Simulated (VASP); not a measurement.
A 63-atom supercell of BN (zinc blende) holds C on the N site with a neighbouring B vacancy in charge state +1. It is relaxed twice with PBE, with the total moment held at 1 and at 3 μB, and each state's HSE06 energy is then computed at its fixed PBE geometry. All values below come from HSE06 screened hybrid, VASP's PBE PAW potentials (set 64) (plane waves; VASP 6.6.1). Run with PREC = Normal, LREAL = Auto, ISYM = 0, NELECT = 251.0, EDIFF = 1E-5, 400 eV cut-off, 1×1×1 Γ-centred mesh, Gaussian smearing of 0.050 eV, potentials B N C.

The cell is charged, with a uniform compensating background. The supercell is sampled at Γ alone, which is coarse: total energies, pressure and levels can be off, energies of defects by several tenths of an eV.

Problem. Which spin state lies lower, and by how much?

Solution. The state with 1 μB lies lower, by 0.44 eV.

The cell is a supercell with a defect, built from BN (zinc blende). The cell's shape comes from a PBE relaxation.
